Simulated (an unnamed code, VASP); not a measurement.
## Cross-check of NbZn2 (Zn-Nb-Zn stack, (100) layers) between VASP and the unnamed code

One calculation is typed for both programs; each brings its own data sets. How far apart do they land? Of the first pair: The structure shown is the end of the unnamed-code relaxation below.

Program: the unnamed code. Level of theory: plane waves, with VASP 6.6.1 beside it; PBEsol. Results are calculated unless marked as measured.

## Step 1: Set-up

The cell holds 3 atoms: 2 Zn and 1 Nb. Cell: a = 2.718 Å, b = 2.718 Å, c = 32.115 Å, α = 90.0°, β = 90.0°, γ = 90.0°. It derives from NbZn2. Vacuum lies along c.

Coordinates:

```cif
data_structure
_symmetry_space_group_name_H-M 'P 1'
_symmetry_Int_Tables_number 1
_cell_length_a 2.7176
_cell_length_b 2.7176
_cell_length_c 32.1155
_cell_angle_alpha 90.000
_cell_angle_beta 90.000
_cell_angle_gamma 90.000
_cell_volume 237.18
loop_
_atom_site_label
_atom_site_type_symbol
_atom_site_fract_x
_atom_site_fract_y
_atom_site_fract_z
_atom_site_occupancy
Zn1 Zn 0.00000 0.00000 0.17355 1
Zn2 Zn 0.00000 0.00000 0.29843 1
Nb3 Nb 0.50000 0.50000 0.23599 1
```

## Step 2: unnamed code: relaxation, PBEsol

The unnamed code runs on its default PAW (the set named soft_2) files.

This run makes the geometry at which the two programs are then compared.

The input, input.yaml:

```yaml
crystal:
  lattice:
    - [2.7809310743, 0.0, 0.0]
    - [0.0, 2.7809310743, 0.0]
    - [0.0, 0.0, 32.1154791709]
  atoms:
    - { symbol: Zn, position: [0.0, 0.0, 0.1762021425] }
    - { symbol: Nb, position: [0.5, 0.5, 0.2359880717] }
    - { symbol: Zn, position: [0.0, 0.0, 0.2957740009] }
  periodic: [true, true, false]
kpoints:
  mp_grid: { grid: [9, 9, 1] }
hamiltonian:
  xc: pbesol
scf:
  occupations: { method: methfessel_paxton, width: 0.2 }
output:
  forces: true
  stress: true
  eigenvalues: true
relax:
  adjacent_minimum: "off"
  f_tol: 0.001
  max_steps: 60
  cell: { stress_2d_tol: 0.002 }
```

Started as:

```sh
dft run input.yaml --threads 4 --pin off --max-ram 8192MiB --backend cpu --events-out ev --progress --plain --runs-dir out
```

Numbers of over 12 decimals in the logs are rounded to 6 here.

Log:

```text
Engine: dft, aarch64-unknown-linux-gnu
Pseudopotentials: kind: paw
Pseudopotential: Zn, paw, valence charge 12, recommended cutoff 420 eV (normal), Zn.paw
Pseudopotential: Nb, paw, valence charge 13, recommended cutoff 420 eV (normal), Nb.paw
Functional definition: PBEsol
  exchange = pbesol_x
  correlation = pbesol_c
Crystal: 3 atoms, lattice volume = 248.368 Å³
Basis set: ecut = 420 eV, 4935 PW (Γ), exchange–correlation on 40×40×432 points (8 copies of the dense FFT grid, shifted against one another)
Bands: 23, of which v1, the nominal top of the filled ones, is band 19 counted from 1 (18 counted from 0)
Symmetry: 16 space group operations
Space group: P4/mmm (ITA 123), of the structure as read, at distance tolerance 6.3e-5 Å
k-points: 15 of 81
Non-local potential: Zn, projectors of the file, l = 0: 2, l = 1: 2, l = 2: 3, l = 3: 1
Non-local potential: Nb, projectors of the file, l = 0: 3, l = 1: 2, l = 2: 2, l = 3: 1
PAW form: soft (Blöchl's): semilocal exchange-correlation on the pseudo side does not see the compensation charge
PAW frozen core: Zn, regenerated for the run's functional, and the local potential with it (the file was generated under x = pbe(κ = 0.804, μ = 0.219515), c = pbe(β = 0.066725))
PAW frozen core: Nb, regenerated for the run's functional, and the local potential with it (the file was generated under x = pbe(κ = 0.804, μ = 0.219515), c = pbe(β = 0.066725))
PAW one-centre angular grid: Zn, 590 points (default); XC on 64 Gauss nodes
PAW one-centre angular grid: Nb, 590 points (default); XC on 64 Gauss nodes
Initial density: superposition of atomic densities (neutral atoms: chi_scale 0, normalization atom), corrected by the library's trained network
Initial wavefunctions: pseudopotential atomic-orbital guess
Functional: x = pbesol(κ = 0.804, μ = 0.123457), c = pbesol(β = 0.046)
SCF iter   1: F=—  HF=-11056.246396 eV  |F-HF|=—  |Δ(HF+E_count)|=         —  Δρ=3.15e-3  dr2=8.17e-2  ethr=1.77e-3  ⟨swp⟩=13.1  Hψ=2865  notcnv=0
preconditioner: auto → LDOS  [metal: Δε(μ)=0.069 eV  Ē_g=8.077 eV  σ=0.200 eV  W_gap=0.29  n_scr=20 (ndim 8)  ℏωp=12.7 eV  f_vac=0.751  D(μ)=2.26/eV (n_scr^D=12)  β→1.0]
SCF iter   2: F=—  HF=-11056.241423 eV  |F-HF|=—  |Δ(HF+E_count)|=   4.97e-3  S|Δr|=    0.00e0  Δρ=2.96e-3  dr2=1.30e-2  ethr=2.21e-4  ⟨swp⟩=3.3  Hψ=959  notcnv=0  defer=1
SCF iter   3: F=—  HF=-11056.239924 eV  |F-HF|=—  |Δ(HF+E_count)|=   1.50e-3  S|Δr|=    0.00e0  Δρ=2.35e-3  dr2=1.01e-2  ethr=3.52e-5  ⟨swp⟩=2.9  Hψ=701  notcnv=0  defer=1
SCF iter   4: F=—  HF=-11056.236854 eV  |F-HF|=—  |Δ(HF+E_count)|=   3.07e-3  S|Δr|=    0.00e0  Δρ=8.39e-4  dr2=2.38e-3  ethr=2.73e-5  ⟨swp⟩=2.6  Hψ=721  notcnv=0
SCF iter   5: F=—  HF=-11056.236347 eV  |F-HF|=—  |Δ(HF+E_count)|=   5.07e-4  S|Δr|=    0.00e0  Δρ=2.25e-4  dr2=1.30e-4  ethr=6.44e-6  ⟨swp⟩=2.9  Hψ=688  notcnv=0
SCF iter   6: F=—  HF=-11056.236318 eV  |F-HF|=—  |Δ(HF+E_count)|=   2.92e-5  S|Δr|=    0.00e0  Δρ=4.48e-5  dr2=1.35e-5  ethr=3.50e-7  ⟨swp⟩=3.3  Hψ=810  notcnv=0
SCF iter   7: F=—  HF=-11056.236330 eV  |F-HF|=—  |Δ(HF+E_count)|=   1.18e-5  S|Δr|=    0.00e0  Δρ=1.10e-5  dr2=3.67e-7  ethr=3.65e-8  ⟨swp⟩=2.9  Hψ=649  notcnv=0
iter 8 did not close the SCF: its close was put off until two iterations running show no level that it waits for move by more than its bar (scf_convergence_deferred on its scf_iter line)
SCF iter   8: F=-11056.236331 eV  HF=-11056.236331 eV  |F-HF|=5.32e-8  |Δ(HF+E_count)|=   1.41e-6  S|Δr|=    0.00e0  Δρ=3.62e-6  dr2=3.61e-8  ethr=2.70e-10  ⟨swp⟩=14.7  Hψ=2656  notcnv=0
iter 9 did not close the SCF: its close was put off until two iterations running show no level that it waits for move by more than its bar (scf_convergence_deferred on its scf_iter line)
SCF iter   9: F=-11056.236331 eV  HF=-11056.236331 eV  |F-HF|=2.87e-8  |Δ(HF+E_count)|=   3.87e-8  S|Δr|=    0.00e0  Δρ=1.18e-6  dr2=1.65e-9  ethr=9.75e-11  ⟨swp⟩=3.5  Hψ=1493  notcnv=0
SCF iter  10: F=-11056.236331 eV  HF=-11056.236331 eV  |F-HF|=7.03e-9  |Δ(HF+E_count)|=   2.22e-8  S|Δr|=    0.00e0  Δρ=2.87e-7  dr2=1.48e-10  ethr=4.46e-12  ⟨swp⟩=3.4  Hψ=1494  notcnv=0
SCF 1 converged in 10 iterations: F = -11056.236331 eV  dr2 = 1.48e-10
  greatest PAW one-centre occupation: 0.998 electrons in one spin orbital (limit 2), on the Nb atom at site 1 (counted from 0), in its partial waves of l = 0
relax step   1: F+E_penalty+E_count = -11056.23633101 eV  Δ(F+E_penalty+E_count) = +0.000e0 eV  max|allowed force component| = 6.237e-2 eV/Å  Δτ_max = 0.0000 Å  P = -0.526 N/m  Ω = 248.368 Å³  fix = [c, alpha, beta]  reactions: c -0.000 N/m  (10 SCF iters, dr2 threshold 1.00e-7 eV, accepted)
[...]
relax step  11: F+E_penalty+E_count = -11056.25155141 eV  Δ(F+E_penalty+E_count) = +8.324e-4 eV  max|allowed force component| = 1.189e-4 eV/Å  Δτ_max = 0.0000 Å  P = -0.008 N/m  Ω = 237.203 Å³  fix = [c, alpha, beta]  reactions: c -0.000 N/m  stress off target by 8.25e-3 N/m on what of the cell is left free  SCF on the basis re-selected at this cell (its energy is not comparable with the rows above)  (11 SCF iters)
[...]
relax step  12: F+E_penalty+E_count = -11056.25155380 eV  Δ(F+E_penalty+E_count) = -2.386e-6 eV  max|allowed force component| = 1.373e-5 eV/Å  Δτ_max = 0.0001 Å  P = -0.000 N/m  Ω = 237.177 Å³  energy of the carried Pulay correction = +2.146e-6 eV  fix = [c, alpha, beta]  reactions: c -0.000 N/m  (6 SCF iters, dr2 threshold 8.88e-11 eV, accepted)
[...]
relax step  13: F+E_penalty+E_count = -11056.25154922 eV  Δ(F+E_penalty+E_count) = +4.580e-6 eV  max|allowed force component| = 1.159e-5 eV/Å  Δτ_max = 0.0000 Å  P = -0.000 N/m  Ω = 237.177 Å³  fix = [c, alpha, beta]  reactions: c -0.000 N/m  stress off target by 4.19e-4 N/m on what of the cell is left free  SCF on the basis re-selected at this cell (its energy is not comparable with the rows above)  (8 SCF iters)
basis re-selected at this cell: Δ(F+E_penalty+E_count) = +4.580e-6 eV, ΔP = -0.000 N/m vs the last step (what re-selecting the basis moved, of the pressure what is left beyond the Pulay correction that the steps carried, after the strain that the cell walked since its last selection, with what the two solves' SCF thresholds leave and, on support functions, any second-order correction that the steps lacked; it is no m [...]
SCF converged after 8 iterations
Stability not checked: this state was not tested for a lower state beside it, because cold or Methfessel-Paxton smearing, or corrected tetrahedra, fill the levels in a way that the test cannot read (fill_not_monotonic; see scf.lower_state_search)
Free energy (F): -11056.251549 eV
Harris-Foulkes:  -11056.251549 eV  (|F-HF|=5.46e-12)
Internal energy: -11056.251723 eV  (E = F + TS)
E sigma→0 (E₀):  -11056.251593 eV
Entropy (-TS):   0.000174 eV (0.058 meV/atom)
Fermi energy:    -4.183967 eV
--- Per-component energies (eV) ---
  E_band       = -618.358574
  E_kinetic    = 659.064938
  E_local      = -106249.470710  (includes V_loc(G=0)·N_el)
  E_nonlocal   = 1345.559182
  E_hartree    = 52417.610688
  E_xc         = -446.732353
  E_vxc        = -318.524110  (∫ρ·V_xc dr)
  E_paw        = -6593.154732  (= ΣΔE_a)
  E_vpaw       = -890.208511  (= ΣTr[D̂ρ^β])
  E_aug_tail   = -0.000714  (compensation charges beyond the density's cutoff)
  E_ewald      = 47809.088559
  E_core_change = 1.783419  (= ΣΔE_core)
  E_smearing   = 0.000174  (= −TS)
  E_closure    = -0.000000  (closes the sum)
  Σ components = -11056.251549   (vs F -11056.251549, Δ=0.00e0)
--- Forces (eV/Å), atoms counted from 1 ---
  atom   1  Zn    -0.00000000    -0.00000000    -0.00001159
  atom   2  Nb     0.00000000    -0.00000000     0.00000000
  atom   3  Zn     0.00000000     0.00000000     0.00001159
  max |Σ_I F_I| component: 3.94e-30 eV/Å
--- 2D stress c σ (N/m, compression-positive) ---
       -0.000419       0.000000       0.000000
        0.000000      -0.000419       0.000000
        0.000000       0.000000      -0.000000
  P = ½ c Tr σ = -0.0004 N/m
--- Band table (eV; the first three rows and the last of 15) ---
  k-point 0: bands = [... 15 lower, -10.4589, -7.6559, -6.8875, -4.3844, -3.9906, -1.5556, -1.5556, -0.2733]
  k-point 1: bands = [... 15 lower, -10.3771, -7.3750, -6.5415, -4.2182, -4.1601, -1.6383 (-1.6383°), -1.4691, -0.0302]
  k-point 2: bands = [... 15 lower, -10.0366, -6.8295, -5.4529, -4.8546, -3.5506, -1.4294, -1.2444, -0.8930]
  k-point 14: bands = [... 15 lower, -6.3880, -5.9695, -3.6163, -2.1596, -1.8734, -0.9422, 0.4815, 1.2383]
  ° read free of the cell's end (the report's vacuum.weakly_bound_levels)
--- Relaxed structure (11 steps of the walk, 9 accepted, 2 SCFs on fresh bases) ---
  F+E_penalty+E_count = -11056.25154922 eV   max|allowed force component| = 1.159e-5 eV/Å   (the final SCF, on the basis selected at the relaxed cell)
  cell:  # Å, volume = 237.1769 Å³
    - [2.717559, 0, 0]
    - [0, 2.717559, 0]
    - [0, 0, 32.1154791709]
  atoms:
    - { symbol: Zn, position: [0, 0, 0.173547] }
    - { symbol: Nb, position: [0.5, 0.5, 0.235988] }
    - { symbol: Zn, position: [0, 0, 0.298429] }
```

Elapsed: 28 s, on 4 threads of Arm Neoverse V1, shared host; peak memory 0.6 GiB.

(Continued in part 2 of 2.)

[Lines on the potential files, build, host, timing and source positions are cut from VASP's logs without a mark.]

[Logs are printed without paths, hosts, clocks, repeated set-up lines and the standing remarks that a program may print on its own settings, such as how far it seeks lower states.]

[Hosts, paths, dates, database ids (printed as entryN), source tags and the programs' standing remarks are cut or masked in the printed files.]

[VASP runs that did not converge can be left out without a line of their own.]
